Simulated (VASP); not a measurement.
A convergence study with VASP on CaS (rock salt): one setting is varied, all else stays as given below, so the limit is that of these other settings. Each run relaxes cell and ions from the cell shown. The basis is that of the starting cell, so low cut-offs carry a Pulay error.

```
CaS
1.0
    0.00000     2.84500     2.84500
    2.84500     0.00000     2.84500
    2.84500     2.84500     0.00000
Ca S
1 1
Direct
  0.00000   0.00000   0.00000
  0.50000   0.50000   0.50000
```

All values below come from PBE GGA, VASP's PBE PAW potentials (set 64) (plane waves; VASP). The tightest run used: 700 eV cut-off, 7×7×7 Γ-centred mesh, Gaussian smearing of 0.050 eV, potentials Ca_sv S.

Gaps are read on the run's mesh, which can miss a band edge.

Task: The settings run are ENCUT = 150; ENCUT = 200; ENCUT = 250; ENCUT = 300; ENCUT = 350; ENCUT = 400; ENCUT = 450; ENCUT = 500; ENCUT = 550; ENCUT = 600; ENCUT = 650; ENCUT = 700. From which on does the relaxed volume stay within 0.02 Å³/atom of the tightest run?

Result: From ENCUT = 550 on: it is off by 0.013 there and by no more than 0.02 in any finer run, while ENCUT = 500 is off by 0.021.
```
setting      relaxed volume (Å³/atom)  E (eV/atom)  gap on the mesh (eV)  plane waves  difference judged (Å³/atom)
-----------  ------------------------  -----------  --------------------  -----------  ---------------------------
ENCUT = 150                    18.716      -6.0173                 1.851          197                        4.656
ENCUT = 200                    21.968      -5.2691                 2.315          307                        1.404
ENCUT = 250                    22.992      -5.1900                 2.416          424                        0.379
ENCUT = 300                    23.258      -5.1851                 2.439          556                        0.114
ENCUT = 350                    23.339      -5.1834                 2.446          701                        0.033
ENCUT = 400                    23.359      -5.1823                 2.448          869                        0.012
ENCUT = 450                    23.351      -5.1820                 2.447         1006                        0.021
ENCUT = 500                    23.350      -5.1823                 2.447         1211                        0.021
ENCUT = 550                    23.359      -5.1826                 2.448         1363                        0.013
ENCUT = 600                    23.368      -5.1828                 2.449         1550                        0.004
ENCUT = 650                    23.372      -5.1828                 2.450         1759                        0.000
ENCUT = 700                    23.372      -5.1828                 2.450         1960                        0.000
```

Left out are rungs that failed or repeat a setting and relaxations that didn't move; long series are thinned to 24 rows.

The compound is CaS in the rock salt structure.
